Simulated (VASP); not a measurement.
Consider the following.

```
MgTe
1.0
    0.00000     3.23061     3.23061
    3.23061     0.00000     3.23061
    3.23061     3.23061     0.00000
Mg Te
1 1
Direct
  0.00000   0.00000   0.00000
  0.25000   0.25000   0.25000
```

Calculation: vdW-DF-cx, VASP's PBE PAW potentials (set 64) (plane waves; VASP). Numerical set-up: 520 eV cut-off, 8×8×8 Γ-centred mesh, tetrahedra with Blöchl corrections, potentials Mg Te.

Unless said otherwise, spin-orbit coupling is left out, though it shifts the bands of the heavy elements here.

### Question
Estimate the energy per atom (σ→0), band gap (on the k-mesh) with the smallest direct gap where there is one.

### Answer

```
Item                                         Result
-----------------------------------  --------------
band gap (on the k-mesh)                    2.43 eV
smallest direct gap (on the k-mesh)         2.43 eV
energy per atom (σ→0)                -1.617 eV/atom
```

Total energies compare only between runs with the same potentials, cut-off and functional.

The compound is MgTe in the zinc blende structure, whereas wurtzite is the usual form. It was relaxed first.
